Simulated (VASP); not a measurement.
Calculation: r2SCAN meta-GGA, VASP's PBE PAW potentials (set 64) (plane waves; VASP).

VASP ran on this input.

INCAR:
```
# general
SYSTEM   =  As
PREC     =  Accurate
ENCUT    =  480
LREAL    =  .FALSE.
LASPH    =  .TRUE.

# electronic loop
EDIFF    =  1E-7
NELM     =  100
ALGO     =  Normal
LMAXMIX  =  4
LMIXTAU  =  .TRUE.

# smearing
ISMEAR   =  0
SIGMA    =  0.05

# functional
METAGGA  =  R2SCAN

# ions
ISIF     =  2

# output
LWAVE    =  .FALSE.
LCHARG   =  .FALSE.
```

### POSCAR
```
As
10.3248190
  0.4999999776  -0.1737618093   0.0493336064
  0.4999999776   0.1737618093   0.0493336064
  0.4112391079   0.0000000000   0.3369114314
As
2
Cartesian
  0.2985851696   0.0000000000   0.0848942008
  1.1126538934   0.0000000000   0.3434203935
```

KPOINTS:
```
Automatic mesh
0
Gamma
8 8 8
0 0 0
```

POTCAR, in this order: As (PBE.64 set). Program: vasp_std.

Estimate the energy per atom (σ→0), largest force.

```json
{
  "energy per atom (σ→0)": "-14.695 eV/atom",
  "largest_force": "0.682 eV/Å"
}
```

### OSZICAR
```
...
DAV:  15    -0.293906748593E+02   -0.29775E-04   -0.21362E-05  2810   0.507E-02    0.148E-02
DAV:  16    -0.293906727545E+02    0.21048E-05   -0.19772E-05  2740   0.363E-02    0.113E-02
DAV:  17    -0.293906917802E+02   -0.19026E-04   -0.10529E-05  2706   0.434E-02    0.799E-03
DAV:  18    -0.293906927810E+02   -0.10009E-05   -0.25797E-07  3110   0.571E-03    0.769E-03
DAV:  19    -0.293906921718E+02    0.60921E-06   -0.27184E-07  2715   0.715E-03    0.397E-03
DAV:  20    -0.293906942106E+02   -0.20388E-05   -0.15294E-06  2718   0.141E-02    0.312E-03
DAV:  21    -0.293906941646E+02    0.45933E-07   -0.24317E-08  1503   0.157E-03
   1 F= -.29390694E+02 E0= -.29390694E+02  d E =-.127183E-11
```

The crystal is As in an expanded a7 structure (28.3 Å³/atom): its layers stand much further apart than in real grey arsenic, so the energy isn't that of the equilibrium solid. One atom was also moved by 0.075 Å on purpose.
